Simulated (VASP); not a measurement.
# Hf3Ti (P-6m2) in VASP: reference runs

How does Hf3Ti come out in PBE? The cell is run as given.

Program: VASP 6.6.1. These are calculated values, not measurements. Logs are shortened: lines on timing, memory, paths and dates and some standing lists are left out, and cuts for length are marked.

## Step 1: The crystal as given

It takes space group P-6m2 (No. 187, hexagonal). The conventional cell has a = 3.007 Å, b = 3.007 Å, c = 7.566 Å, α = 90.00°, β = 90.00°, γ = 120.00°. Around Hf (site symmetry -6m2) lie 12 Hf at 2.88 to 3.01 Å. Hf (site symmetry 3m) is surrounded by 3 Ti at 2.29 Å. Ti (site symmetry -6m2) has 6 Hf at 2.29 Å as nearest neighbours.

The cell was built by a generator and needn't be a form met in nature.

## Step 2: Single point, PBE

INCAR

```
PREC = Accurate ; ENCUT = 520
EDIFF = 1E-7 ; ISMEAR = -1
SIGMA = 0.05 ; LREAL = F
LASPH = T ; NELM = 60
ALGO = Normal ; ISIF = 2
LWAVE = F ; LCHARG = T
GGA = PE ; LELF = T
LVHAR = T ; NBANDS = 29
```

KPOINTS

```
Automatic mesh
0
Gamma
  10 10 4
```

POSCAR

```
Hf3Ti
1.0
    3.0069887300      0.0000000000      0.0000000000
   -1.5034943600      2.6041286300      0.0000000000
    0.0000000000      0.0000000000      7.5656822100
Hf Ti
3 1
Direct
    0.3333333300      0.6666666700      0.5000000000
    0.0000000000      0.0000000000      0.8033263700
    0.0000000000      0.0000000000      0.1966736300
    0.3333333300      0.6666666700      0.0000000000
```

Potentials or basis: VASP PAW PBE potentials, release 64 (Hf_pv, Ti_sv).

Run with:

```bash
cat potpaw_PBE.64/Hf_pv/POTCAR potpaw_PBE.64/Ti_sv/POTCAR > POTCAR
mpirun -np 1 vasp_std > vasp.out
```

OUTCAR:

```text
PREC = Accurate
   ENCUT = 520
   EDIFF = 1E-7
   ISMEAR = -1
   LREAL = F
   LASPH = T
   NELM = 60
   ISIF = 2
   GGA = PE

 ion  position               nearest neighbor table
   1  0.333  0.667  0.500-   2 2.88   3 2.88   2 2.88   3 2.88   2 2.88   3 2.88
   2  0.000  0.000  0.803-   4 2.29   4 2.29   4 2.29   1 2.88   1 2.88   1 2.88   3 2.98
   3  0.000  0.000  0.197-   4 2.29   4 2.29   4 2.29   1 2.88   1 2.88   1 2.88   2 2.98
   4  0.333  0.667  0.000-   2 2.29   3 2.29   2 2.29   3 2.29   2 2.29   3 2.29

  LATTYP: Found a hexagonal cell.
 ALAT       =     3.0069887300
 C/A-ratio  =     2.5160327787

  Lattice vectors:

 A1 = (   3.0069887300,   0.0000000000,   0.0000000000)
 A2 = (  -1.5034943600,   2.6041286300,   0.0000000000)
 A3 = (   0.0000000000,   0.0000000000,   7.5656822100)

Analysis of symmetry for initial positions (statically):
=====================================================================
 Subroutine PRICEL returns:
 Original cell was already a primitive cell.

 Routine SETGRP: Setting up the symmetry group for a
 hexagonal supercell.

 Subroutine GETGRP returns: Found 12 space group operations
 (whereof 12 operations were pure point group operations)
 out of a pool of 24 trial point group operations.

The static configuration has the point symmetry D_3h.

Analysis of symmetry for dynamics (positions and initial velocities):
=====================================================================
 Subroutine PRICEL returns:
 Original cell was already a primitive cell.

 Routine SETGRP: Setting up the symmetry group for a
 hexagonal supercell.

 Subroutine GETGRP returns: Found 12 space group operations
 (whereof 12 operations were pure point group operations)
 out of a pool of 24 trial point group operations.

The dynamic configuration has the point symmetry D_3h.

 Subroutine INISYM returns: Found 12 space group operations
 (whereof 12 operations are pure point group operations),
 and found     1 'primitive' translations

----------------------------------------------------------------------------------------

                                     Primitive cell

  volume of cell :      59.2437

  direct lattice vectors                    reciprocal lattice vectors
[... 81 lines left out ...]
 SYSTEM =  unknown system
   PREC   = accura    normal or accurate (medium, high low for compatibility)
   ISTART =      0    job   : 0-new  1-cont  2-samecut
   ICHARG =      2    charge: 1-file 2-atom 10-const
   ISPIN  =      1    spin polarized calculation?
   LNONCOLLINEAR =      F non collinear calculations
   LSORBIT =      F    spin-orbit coupling
   LASPH  =      T    aspherical Exc in radial PAW
   ENCUT  =  520.0 eV  38.22 Ry    6.18 a.u.   5.59  5.59 14.07*2*pi/ulx,y,z
   NELM   =     60;   NELMIN=  2; NELMDL= -5     # of ELM steps
   EDIFF  = 0.1E-06   stopping-criterion for ELM
   LREAL  =      F    real-space projection
   EDIFFG = 0.1E-05   stopping-criterion for IOM
   NSW    =      0    number of steps for IOM
   IBRION =     -1    ionic relax: 0-MD 1-quasi-New 2-CG
   NFREE  =      0    steps in history (QN), initial steepest desc. (CG)
   ISIF   =      2    stress and relaxation
   ISYM   =      2    0-nonsym 1-usesym 2-fastsym
   POTIM  = 0.5000    time-step for ionic-motion
   TEBEG  =    0.0;   TEEND  =   0.0 temperature during run
   PSTRESS=    0.0 pullay stress
   NELECT =      42.0000    total number of electrons
   NUPDOWN=      -1.0000    fix difference up-down
   EMIN   =  10.00;   EMAX   =-10.00  energy-range for DOS
   EFERMI =   0.00;   METHOD = LEGACY
   ISMEAR =    -1;   SIGMA  =   0.05  broadening in eV -4-tet -1-fermi 0-gaus
   EFERMI_NEDOS =   21; number of points for ismear=-14 and -15
   IALGO  =     38    algorithm
   IMIX   =      4    mixing-type and parameters
     AMIX     =   0.40;   BMIX     =  1.00
     AMIX_MAG =   1.60;   BMIX_MAG =  1.00
  volume/ion in A,a.u.               =      14.81        99.95
  Fermi-wavevector in a.u.,A,eV,Ry     =   1.459746  2.758519 28.992069  2.130857
  Thomas-Fermi vector in A             =   2.576276
   LORBIT       =      0    0 simple, 1 ext, 2 COOP (PROOUT), +10 PAW based schemes
   GGA     = PE    functional components
   LHFCALC =     F    Hartree Fock is set to
   AEXX    =    0.0000 exact exchange contribution
   IVDW    =     0    specifies the selected vdW correction
   LEPSILON=     F    determine dielectric tensor
   LRPA    =     F    only Hartree local field effects (RPA)
 non-spin polarized calculation
  energy-cutoff  :      520.00
  volume of cell :       59.24
 maximum number of plane-waves:      1626
 NGX is ok and might be reduce to    24
   NGX = 11   NGY = 11   NGZ = 29

 number of electron      42.0000004 magnetization

 Free energy of the ion-electron system (eV)
  ---------------------------------------------------
  ext. energy  EPLUGINS =         0.00000000
  ---------------------------------------------------
  free energy    TOTEN  =       -30.14948514 eV

  energy without entropy =      -30.11998106  energy(sigma->0) =      -30.13473310

 E-fermi :   8.2740     XC(G=0): -12.9924

 val. band max:        8.2678393610   @ k =   0.4000   0.1000   0.2500
 cond. band min:       8.3004281867   @ k =   0.4000   0.2000   0.0000
 fundamental gap:      0.0325888257
 Fermi energy:         8.2740413311

 k-point     1 :       0.0000    0.0000    0.0000
  band No.  band energies     occupation
      1     -47.1479      2.00000
      2     -24.3811      2.00000
      3     -23.6775      2.00000
      4     -23.6775      2.00000
      5     -22.1406      2.00000
      6     -21.8296      2.00000
[... 757 lines left out ...]
     28      13.2084      0.00000
     29      13.6807      0.00000

 [... further k-points ...]
[... 5 lines left out ...]
  --------------------------------------------------------------------------------------
  -------------------------------------------------------------------------------------
  Total       25.9839415     25.9839415     32.5101011      0.0000000      0.0000000      0.0000000
  in kB      702.7053896    702.7053901    879.1977623      0.0000013      0.0000000      0.0000000
  external PRESSURE =     761.5361807 kB  Pullay stress =       0.0000000 kB

 VOLUME and BASIS-vectors are now :
 -----------------------------------------------------------------------------
  energy-cutoff  :      520.00
  volume of cell :       59.24
      direct lattice vectors                 reciprocal lattice vectors
     3.006988730  0.000000000  0.000000000     0.332558613  0.192002804  0.000000000
    -1.503494360  2.604128630  0.000000000     0.000000000  0.384005609  0.000000000
     0.000000000  0.000000000  7.565682210     0.000000000  0.000000000  0.132175787

 POSITION                                       TOTAL-FORCE (eV/Angst)
 -----------------------------------------------------------------------------------
     -0.00000      1.73609      3.78284        -0.000000     -0.000000      0.000000
      0.00000      0.00000      6.07771        -0.000000      0.000000     -6.754936
      0.00000      0.00000      1.48797        -0.000000      0.000000      6.754936
     -0.00000      1.73609      0.00000         0.000000     -0.000000      0.000000
 -----------------------------------------------------------------------------------
    total drift:                                0.000033     -0.000019      0.000000

  FREE ENERGIE OF THE ION-ELECTRON SYSTEM (eV)
  ---------------------------------------------------
  free  energy   TOTEN  =       -30.1494851426 eV

  energy  without entropy=      -30.1199810590  energy(sigma->0) =      -30.13473310
```

OSZICAR:

```text
N       E                     dE             d eps       ncg     rms          rms(c)
DAV:   1     0.349608826864E+03    0.34961E+03   -0.22892E+04  2444   0.161E+03
DAV:   2    -0.222544948017E+01   -0.35183E+03   -0.34087E+03  2573   0.448E+02
DAV:   3    -0.315291081041E+02   -0.29304E+02   -0.28264E+02  3944   0.101E+02
[... 14 lines left out ...]
DAV:  18    -0.301494894494E+02    0.84970E-05   -0.17508E-05  3154   0.451E-02    0.577E-02
DAV:  19    -0.301494859727E+02    0.34767E-05   -0.90206E-06  3444   0.272E-02    0.237E-02
DAV:  20    -0.301494852831E+02    0.68958E-06   -0.25582E-06  3732   0.137E-02    0.775E-03
DAV:  21    -0.301494851714E+02    0.11167E-06   -0.20905E-07  2035   0.299E-03    0.382E-03
DAV:  22    -0.301494851426E+02    0.28823E-07   -0.93116E-08  1468   0.321E-03
   1 F= -.30149485E+02 E0= -.30134733E+02  d E =-.295041E-01
```

It took 60 s on 1 thread of Intel Xeon 6975P-C (Granite Rapids), shared host; peak memory 0.21 GiB.

What came out:

| Property | Result |
| --- | --- |
| Free energy | -30.1495 eV |
| Pressure | 76.2 GPa |
| Largest force | 6.755 eV/Å |
| Band gap on the k mesh | none (metal or under the smearing width) |

Forces on the atoms (eV/Å):
```
Hf   0.000  0.000  0.000
Hf   0.000  0.000 -6.755
Hf   0.000  0.000  6.755
Ti   0.000  0.000  0.000
```

Levels at points of the mesh, in eV from the Fermi level:
| k point | band 17 | band 18 | band 19 | band 20 | band 21 | band 22 | band 23 | band 24 | band 25 | band 26 |
| --- | --- | --- | --- | --- | --- | --- | --- | --- | --- | --- |
| (0.00, 0.00, 0.00) | -3.66 | -1.33 | -1.33 | -1.30 | -1.30 | 1.09 | 1.17 | 1.17 | 1.51 | 2.64 |
| (0.50, 0.00, 0.00) | -2.59 | -2.21 | -0.42 | -0.35 | -0.13 | 0.89 | 1.97 | 2.50 | 2.72 | 3.29 |
| (0.00, 0.00, 0.50) | -3.91 | -1.35 | -1.35 | -1.35 | -1.35 | 1.53 | 1.53 | 1.63 | 1.76 | 1.76 |
| (0.50, 0.00, 0.50) | -3.30 | -1.03 | -0.69 | -0.15 | -0.13 | 0.91 | 1.12 | 2.40 | 2.61 | 3.26 |

Caveat: the pressure on the cell as given is tens of GPa; forces of over 1 eV/Å show positions far from the minimum, so gaps and moduli don't describe the material at rest. Spin-orbit coupling is left out, which matters for the levels of Hf.
